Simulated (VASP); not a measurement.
# TaCrO3 (R-3c) in VASP: single point with r2SCAN

Aim: the single point of TaCrO3 with r2SCAN.

Program: VASP 6.6.1. These are calculated values, not measurements. Logs are shortened: lines on timing, memory, paths and dates and some standing lists are left out, and cuts for length are marked.

**1. The cell of the first run**

Symmetry: R-3c, No. 167, trigonal system. The conventional cell has a = 5.053 Å, b = 5.053 Å, c = 12.202 Å, α = 90.00°, β = 90.00°, γ = 120.00°. Cr (site symmetry -3) has 6 O at 1.78 Å within 2.4 Å. Within 2.6 Å of O (site symmetry 2) lie 2 Cr at 1.78 Å and 4 Ta at 2.49 to 2.56 Å and 8 O at 2.50 to 2.53 Å. Within 3.3 Å of Ta (site symmetry 32) lie 12 O at 2.49 to 2.56 Å and 8 Cr at 3.05 to 3.09 Å.

**2. Single point, r2SCAN**

Contents of POSCAR:

```
TaCrO3
1.0
    2.5266540000      1.4587620000      4.0673950000
   -2.5266540000      1.4587620000      4.0673950000
    0.0000000000     -2.9175340000      4.0673950000
Cr O Ta
2 6 2
Direct
    0.0000000000      0.0000000000      0.0000000000
    0.5000000000      0.5000000000      0.5000000000
    0.7435000000      0.7565000000      0.2500000000
    0.2500000000      0.7435000000      0.7565000000
    0.7565000000      0.2500000000      0.7435000000
    0.2565000000      0.2435000000      0.7500000000
    0.7500000000      0.2565000000      0.2435000000
    0.2435000000      0.7500000000      0.2565000000
    0.2500000000      0.2500000000      0.2500000000
    0.7500000000      0.7500000000      0.7500000000
```

Contents of INCAR.step1:

```
PREC     = Accurate       # precision mode
ENCUT    = 520            # plane-wave cutoff, eV
ISMEAR   = -1             # smearing method
SIGMA    = 0.1211         # smearing width, eV
LREAL    = False          # projectors in reciprocal space
LASPH    = True           # aspherical terms in the spheres
NELM     = 60             # most SCF steps
NBANDS   = 52             # bands
GGA      = PE             # functional
ALGO     = Normal         # electronic algorithm
EDIFF    = 1E-4           # SCF threshold, eV
LWAVE    = True           # write WAVECAR
LCHARG   = False          # write CHGCAR
```

Contents of INCAR.step2:

```
PREC     = Accurate       # precision mode
ENCUT    = 520            # plane-wave cutoff, eV
EDIFF    = 1E-6           # SCF threshold, eV
ISMEAR   = -1             # smearing method
SIGMA    = 0.1211         # smearing width, eV
LREAL    = False          # projectors in reciprocal space
LASPH    = True           # aspherical terms in the spheres
NELM     = 60             # most SCF steps
ALGO     = Normal         # electronic algorithm
ISIF     = 2              # what is computed and relaxed
LWAVE    = False          # write WAVECAR
LCHARG   = False          # write CHGCAR
METAGGA  = R2SCAN         # meta-GGA
LMIXTAU  = True         
NBANDS   = 52             # bands
ISTART   = 1
```

Contents of KPOINTS:

```
regular mesh
0
Gamma
  7 7 7
```

Potentials or basis: VASP PAW PBE potentials, release 64 (Cr_pv, O, Ta_pv).

The run is started by

```
cat potpaw_PBE.64/Cr_pv/POTCAR potpaw_PBE.64/O/POTCAR potpaw_PBE.64/Ta_pv/POTCAR > POTCAR
cp INCAR.step1 INCAR
mpirun -np 1 vasp_std > vasp.out
cp INCAR.step2 INCAR
mpirun -np 1 vasp_std > vasp.out
```

OUTCAR:

```text
PREC = Accurate
   ENCUT = 520
   EDIFF = 1E-6
   ISMEAR = -1
   LREAL = False
   LASPH = True
   NELM = 60
   ISIF = 2
   METAGGA = R2SCAN
   ISTART = 1

 ion  position               nearest neighbor table
   1  0.000  0.000  0.000-   3 1.78   6 1.78   4 1.78   7 1.78   5 1.78   8 1.78   9 3.05  10 3.05
                            10 3.09  10 3.09   9 3.09   9 3.09  10 3.09   9 3.09
   2  0.500  0.500  0.500-   3 1.78   6 1.78   5 1.78   8 1.78   7 1.78   4 1.78   9 3.05  10 3.05
                             9 3.09   9 3.09  10 3.09  10 3.09   9 3.09  10 3.09
   3  0.743  0.757  0.250-   1 1.78   2 1.78   9 2.49  10 2.50  10 2.50   9 2.56
   4  0.250  0.743  0.757-   1 1.78   2 1.78   9 2.49  10 2.50  10 2.50   9 2.56
   5  0.757  0.250  0.743-   2 1.78   1 1.78   9 2.49  10 2.50  10 2.50   9 2.56
   6  0.257  0.243  0.750-   1 1.78   2 1.78  10 2.49   9 2.50   9 2.50  10 2.56
   7  0.750  0.257  0.243-   1 1.78   2 1.78  10 2.49   9 2.50   9 2.50  10 2.56
   8  0.243  0.750  0.257-   2 1.78   1 1.78  10 2.49   9 2.50   9 2.50  10 2.56
   9  0.250  0.250  0.250-   3 2.49   4 2.49   5 2.49   7 2.50   8 2.50   8 2.50   7 2.50   6 2.50
                             6 2.50   3 2.56   4 2.56   5 2.56   2 3.05   1 3.05   1 3.09   1 3.09
  10  0.750  0.750  0.750-   6 2.49   7 2.49   8 2.49   5 2.50   4 2.50   5 2.50   4 2.50   3 2.50
                             3 2.50   6 2.56   8 2.56   7 2.56   1 3.05   2 3.05   2 3.09   2 3.09

  LATTYP: Found a trigonal (rhomboedric) cell.
 ALAT       =     5.0055675729
 COS(alpha) =     0.4904161641

  Lattice vectors:

 A1 = (   2.5266540000,   1.4587620000,   4.0673950000)
 A2 = (  -2.5266540000,   1.4587620000,   4.0673950000)
 A3 = (   0.0000000000,  -2.9175340000,   4.0673950000)

Analysis of symmetry for initial positions (statically):
=====================================================================
 Subroutine PRICEL returns:
 Original cell was already a primitive cell.

 Routine SETGRP: Setting up the symmetry group for a
 trigonal (rhombohedral) supercell.

 Subroutine GETGRP returns: Found 12 space group operations
 (whereof  6 operations were pure point group operations)
 out of a pool of 12 trial point group operations.

The static configuration has the point symmetry S_6 .
 The point group associated with its full space group is D_3d.

Analysis of symmetry for dynamics (positions and initial velocities):
=====================================================================
 Subroutine PRICEL returns:
 Original cell was already a primitive cell.

 Routine SETGRP: Setting up the symmetry group for a
 trigonal (rhombohedral) supercell.

 Subroutine GETGRP returns: Found 12 space group operations
 (whereof  6 operations were pure point group operations)
 out of a pool of 12 trial point group operations.

The dynamic configuration has the point symmetry S_6 .
 The point group associated with its full space group is D_3d.

 Subroutine INISYM returns: Found 12 space group operations
 (whereof  6 operations are pure point group operations),
 and found     1 'primitive' translations

----------------------------------------------------------------------------------------

                                     Primitive cell

  volume of cell :      89.9495

  direct lattice vectors                    reciprocal lattice vectors
     2.526654000  1.458762000  4.067395000     0.197890174  0.114251870  0.081952629
    -2.526654000  1.458762000  4.067395000    -0.197890174  0.114251870  0.081952629
     0.000000000 -2.917534000  4.067395000     0.000000000 -0.228503739  0.081952348

  length of vectors
     5.005563814  5.005563814  5.005567573     0.242755523  0.242755523  0.242755322

  position of ions in fractional coordinates (direct lattice)
     0.000000000  0.000000000  0.000000000
     0.500000000  0.500000000  0.500000000
     0.743500000  0.756500000  0.250000000
     0.250000000  0.743500000  0.756500000
     0.756500000  0.250000000  0.743500000
     0.256500000  0.243500000  0.750000000
     0.750000000  0.256500000  0.243500000
     0.243500000  0.750000000  0.256500000
     0.250000000  0.250000000  0.250000000
     0.750000000  0.750000000  0.750000000

  ion indices of the primitive-cell ions
   primitive index   ion index
                 1           1
                 2           2
                 3           3
                 4           4
                 5           5
                 6           6
                 7           7
                 8           8
                 9           9
                10          10

----------------------------------------------------------------------------------------

 KPOINTS: regular mesh

Automatic generation of k-mesh.
 Grid dimensions read from file:
 generate k-points for:    7    7    7

 Generating k-lattice:

  Cartesian coordinates                     Fractional coordinates (reciprocal lattice)
     0.028270025  0.016321696  0.011707518     0.142857143 -0.000000000  0.000000000
    -0.028270025  0.016321696  0.011707518    -0.000000000  0.142857143  0.000000000
     0.000000000 -0.032643391  0.011707478     0.000000000  0.000000000  0.142857143

  Length of vectors
     0.034679360  0.034679360  0.034679332

  Shift w.r.t. Gamma in fractional coordinates (k-lattice)
     0.000000000  0.000000000  0.000000000

 Subroutine IBZKPT returns following result:
 ===========================================

 Found     44 irreducible k-points:

 Following reciprocal coordinates:
            Coordinates               Weight
  0.000000  0.000000  0.000000      1.000000
  0.142857 -0.000000 -0.000000      6.000000
  0.285714  0.000000 -0.000000      6.000000
  0.428571  0.000000 -0.000000      6.000000
  0.142857  0.142857 -0.000000      6.000000
  0.285714  0.142857  0.000000     12.000000
[... 16 lines left out ...]
  0.285714  0.285714  0.142857      6.000000
  0.428571  0.285714  0.142857     12.000000
 [... further k-points ...]
   k-points           NKPTS =     44   k-points in BZ     NKDIM =     44   number of bands    NBANDS=     52
   number of dos      NEDOS =    301   number of ions     NIONS =     10
   total plane-waves  NPLWV =  64000
   dimension x,y,z NGX =    40 NGY =   40 NGZ =   40
   dimension x,y,z NGXF=    80 NGYF=   80 NGZF=   80
   ions per type =               2   6   2
   NGX,Y,Z   is equivalent  to a cutoff of  13.28, 13.28, 13.28 a.u.
   NGXF,Y,Z  is equivalent  to a cutoff of  26.57, 26.57, 26.57 a.u.
 SYSTEM =  unknown system
   PREC   = accura    normal or accurate (medium, high low for compatibility)
   ISTART =      1    job   : 0-new  1-cont  2-samecut
   ICHARG =      0    charge: 1-file 2-atom 10-const
   ISPIN  =      1    spin polarized calculation?
   LNONCOLLINEAR =      F non collinear calculations
   LSORBIT =      F    spin-orbit coupling
   LASPH  =      T    aspherical Exc in radial PAW
   ENCUT  =  520.0 eV  38.22 Ry    6.18 a.u.   9.31  9.31  9.31*2*pi/ulx,y,z
   NELM   =     60;   NELMIN=  2; NELMDL=  0     # of ELM steps
   EDIFF  = 0.1E-05   stopping-criterion for ELM
   LREAL  =      F    real-space projection
   EDIFFG = 0.1E-04   stopping-criterion for IOM
   NSW    =      0    number of steps for IOM
   IBRION =     -1    ionic relax: 0-MD 1-quasi-New 2-CG
   NFREE  =      0    steps in history (QN), initial steepest desc. (CG)
   ISIF   =      2    stress and relaxation
   ISYM   =      2    0-nonsym 1-usesym 2-fastsym
   POTIM  = 0.5000    time-step for ionic-motion
   TEBEG  =    0.0;   TEEND  =   0.0 temperature during run
   PSTRESS=    0.0 pullay stress
   NELECT =      82.0000    total number of electrons
   NUPDOWN=      -1.0000    fix difference up-down
   EMIN   =  10.00;   EMAX   =-10.00  energy-range for DOS
   EFERMI =   0.00;   METHOD = LEGACY
   ISMEAR =    -1;   SIGMA  =   0.12  broadening in eV -4-tet -1-fermi 0-gaus
   EFERMI_NEDOS =   21; number of points for ismear=-14 and -15
   IALGO  =     38    algorithm
   IMIX   =      4    mixing-type and parameters
     AMIX     =   0.40;   BMIX     =  1.00
     AMIX_MAG =   1.60;   BMIX_MAG =  1.00
  volume/ion in A,a.u.               =       8.99        60.70
  Fermi-wavevector in a.u.,A,eV,Ry     =   1.587376  2.999706 34.283457  2.519763
  Thomas-Fermi vector in A             =   2.686543
   LORBIT       =      0    0 simple, 1 ext, 2 COOP (PROOUT), +10 PAW based schemes
   METAGGA = R2SCAN    functional components
   LHFCALC =     F    Hartree Fock is set to
   AEXX    =    0.0000 exact exchange contribution
   IVDW    =     0    specifies the selected vdW correction
   LEPSILON=     F    determine dielectric tensor
   LRPA    =     F    only Hartree local field effects (RPA)
 non-spin polarized calculation
  energy-cutoff  :      520.00
  volume of cell :       89.95
 maximum number of plane-waves:      2442
 NGX is ok and might be reduce to    40
   NGX = 19   NGY = 19   NGZ = 19

 number of electron      81.9999998 magnetization

 Free energy of the ion-electron system (eV)
  ---------------------------------------------------
  ext. energy  EPLUGINS =         0.00000000
  ---------------------------------------------------
  free energy    TOTEN  =      -172.72516890 eV

  energy without entropy =     -172.36694772  energy(sigma->0) =     -172.54605831

 E-fermi :  10.0107     XC(G=0): -14.1047

 val. band max:        9.9723912162   @ k =   0.0000   0.0000   0.0000
 cond. band min:      10.0178722999   @ k =   0.4286   0.0000  -0.0000
 fundamental gap:      0.0454810837
 Fermi energy:        10.0107465674

 k-point     1 :       0.0000    0.0000    0.0000
  band No.  band energies     occupation
      1     -36.0156      2.00000
      2     -36.0156      2.00000
      3     -36.0012      2.00000
      4     -35.9627      2.00000
      5     -35.9627      2.00000
      6     -35.9501      2.00000
[... 44 lines left out ...]
     51      11.1412      0.00018
     52      11.1412      0.00018
[... 1263 lines left out ...]
     51      11.7784      0.00000
     52      11.8538      0.00000

 [... further k-points ...]

------------------------ aborting loop because EDIFF is reached ----------------------------------------

  FORCE on cell =-STRESS in cart. coord.  units (eV):
  Direction    XX          YY          ZZ          XY          YZ          ZX
  --------------------------------------------------------------------------------------
  -------------------------------------------------------------------------------------
  Total       18.2497429     18.2497671     18.3607921      0.0000000     -0.0000150      0.0000000
  in kB      325.0637377    325.0641684    327.0417423      0.0000000     -0.0002680      0.0000000
  external PRESSURE =     325.7232161 kB  Pullay stress =       0.0000000 kB

 VOLUME and BASIS-vectors are now :
 -----------------------------------------------------------------------------
  energy-cutoff  :      520.00
  volume of cell :       89.95
      direct lattice vectors                 reciprocal lattice vectors
     2.526654000  1.458762000  4.067395000     0.197890174  0.114251870  0.081952629
    -2.526654000  1.458762000  4.067395000    -0.197890174  0.114251870  0.081952629
     0.000000000 -2.917534000  4.067395000     0.000000000 -0.228503739  0.081952348

 POSITION                                       TOTAL-FORCE (eV/Angst)
 -----------------------------------------------------------------------------------
      0.00000      0.00000      0.00000         0.000000     -0.000000     -0.000000
      0.00000     -0.00001      6.10109         0.000000     -0.000000     -0.000000
     -0.03285      1.45876      7.11794        -0.286698      0.000000     -0.000000
     -1.24690     -0.75783      7.11794         0.143349     -0.248288     -0.000000
      1.27975     -0.70094      7.11794         0.143349      0.248288     -0.000000
      0.03285     -1.45877      5.08424         0.286698      0.000000      0.000000
      1.24690      0.75782      5.08424        -0.143349      0.248288     -0.000000
     -1.27975      0.70093      5.08424        -0.143349     -0.248288     -0.000000
      0.00000     -0.00000      3.05055        -0.000000     -0.000000     -0.000000
      0.00000     -0.00001      9.15164        -0.000000      0.000000     -0.000000
 -----------------------------------------------------------------------------------
    total drift:                                0.000000      0.000000      0.000000

  FREE ENERGIE OF THE ION-ELECTRON SYSTEM (eV)
  ---------------------------------------------------
  free  energy   TOTEN  =      -172.7251689038 eV

  energy  without entropy=     -172.3669477240  energy(sigma->0) =     -172.54605831
```

It took 9.2 min on 1 thread of Intel Xeon Platinum 8488C (Sapphire Rapids), shared host; peak memory 0.37 GiB.

What came out:

```yaml
Free_energy: -172.7252 eV
Pressure: 32.6 GPa
Largest_force: 0.287 eV/Å
Band_gap_on_the_k_mesh: zero (bands 41 and 42 overlap by 0.62 eV)
```

Forces on the atoms (eV/Å):
```
Cr   0.000  0.000  0.000
Cr   0.000  0.000  0.000
O   -0.287  0.000  0.000
O    0.143 -0.248  0.000
O    0.143  0.248  0.000
O    0.287  0.000  0.000
O   -0.143  0.248  0.000
O   -0.143 -0.248  0.000
Ta   0.000  0.000  0.000
Ta   0.000  0.000  0.000
```

Stress tensor (GPa, compression positive):
```
32.51  0.00  0.00
 0.00 32.51  0.00
 0.00  0.00 32.70
```

Levels at points of the mesh, in eV from the Fermi level:
| k point | band 38 | band 39 | band 40 | band 41 | band 42 | band 43 | band 44 | band 45 |
| --- | --- | --- | --- | --- | --- | --- | --- | --- |
| (0.00, 0.00, 0.00) | -2.45 | -2.45 | -2.17 | -2.17 | -0.04 | 0.05 | 0.05 | 0.46 |

Caveat: the cell stands under pressure; the PAW data sets were made with another functional, which shifts forces and pressure a little; spin-orbit coupling is left out, which moves the levels of the heavy elements; the run has no spin polarisation; semilocal functionals often make such compounds metallic where correlation or magnetic order opens a gap, which also shifts bond lengths.

The gap in the log of VASP goes by the Fermi energy; the results here count the filled bands.